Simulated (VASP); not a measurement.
Consider the following.

```
CELL_PARAMETERS angstrom
      0.00000     2.19793     2.19793
      2.19793     0.00000     2.19793
      2.19793     2.19793     0.00000
ATOMIC_POSITIONS crystal
  Be 0.25000 0.25000 0.25000
  Be 0.75000 0.75000 0.75000
  C  0.00000 0.00000 0.00000
```

All values below come from vdW-DF2, VASP's PBE PAW potentials (set 64) (plane waves; VASP). Run with 520 eV cut-off, 9×9×9 Γ-centred mesh, Gaussian smearing of 0.050 eV, potentials Be C.

Give the stress tensor in GPa (positive for a compressed cell).

```
-5.41   0.00   0.00
 0.00  -5.41   0.00
 0.00   0.00  -5.41
```
The pressure is its mean diagonal, -5.41 GPa.

The compound is Be2C in the antifluorite structure. This cell is one point of a volume scan, at 1.03 of the reference volume.
